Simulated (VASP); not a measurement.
Given:

```yaml
crystal:
  lattice:
    - [1.67970, 0.96977, 6.62730]
    - [-1.67970, 0.96977, 6.62730]
    - [0.00000, -1.93955, 6.62730]
  atoms:
    - { symbol: Zr, position: [0.00008, 0.00008, 0.00008] }
    - { symbol: Cl, position: [0.41869, 0.41869, 0.41869] }
    - { symbol: Cl, position: [0.24812, 0.24812, 0.24812] }
```

These are PBEsol GGA, VASP's PBE PAW potentials (set 64) (plane waves; VASP 6.6.1) values and carry that method's errors. Numerical set-up: 400 eV cut-off, 9×9×9 Γ-centred mesh, tetrahedra with Blöchl corrections, potentials Zr_sv Cl.

The cores are frozen, which limits the accuracy of field gradients. Without a dispersion term in the relaxation, distances and binding between the weakly bound layers, chains or molecules are unreliable, and so is what depends on them.

Task: Give the principal components of the electric field gradient (V/Å²) and the asymmetry η at each nucleus.

Result: 
```json
[
 {"atom": "Zr1", "Vxx": "-13.0", "Vyy": "-12.9", "Vzz": "25.9", "η": "0.00"},
 {"atom": "Cl2", "Vxx": "-1.4", "Vyy": "-1.4", "Vzz": "2.9", "η": "0.00"},
 {"atom": "Cl3", "Vxx": "-1.3", "Vyy": "-1.3", "Vzz": "2.6", "η": "0.00"}
]
```

The structure comes from a computed database's ZrCl2 entry (R3m); how it stands against other phases isn't given here. It was relaxed first.
